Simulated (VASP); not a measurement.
The cell holds one AuZn (CsCl type) (110) slab, with vacuum along c, ions free to move until forces fall under 0.03 eV/Å, no reconstruction beyond this cell, dipole correction on.

```
CELL_PARAMETERS angstrom
      3.18589     0.00000     0.00000
      0.00000     4.50552     0.00000
      0.00000     0.00000    30.94023
ATOMIC_POSITIONS crystal
  Zn 0.50000 0.00000 0.27974
  Zn 0.50000 0.50000 0.35319
  Zn 0.50000 0.00000 0.42773
  Zn 0.50000 0.50000 0.50000
  Zn 0.50000 0.00000 0.57227
  Zn 0.50000 0.50000 0.64681
  Zn 0.50000 0.00000 0.72026
  Au 0.00000 0.50000 0.28204
  Au 0.00000 0.00000 0.35579
  Au 0.00000 0.50000 0.42681
  Au 0.00000 0.00000 0.50000
  Au 0.00000 0.50000 0.57319
  Au 0.00000 0.00000 0.64421
  Au 0.00000 0.50000 0.71796
```

Computed with PBE GGA, VASP's PBE PAW potentials (set 64) (plane waves; VASP). Settings: 400 eV cut-off, 9×6×1 Γ-centred mesh, first-order Methfessel-Paxton smearing of 0.10 eV, potentials Zn Au.

Slab and bulk use different k-meshes, so the surface energy is good to a few per cent at best. Unless said otherwise, spin-orbit coupling is left out, though it shifts the bands of the heavy elements here.

Task: Predict its surface energy, work function, band gap (on the k-mesh).

Result: 
| Quantity | Result |
|---|---|
| surface energy | 0.69 J/m² |
| work function | 4.83 eV |
| band gap (on the k-mesh) | none (metal, semimetal or under 0.01 eV) |

The cell is a thin slab with vacuum, built from AuZn (CsCl type): (110) face.
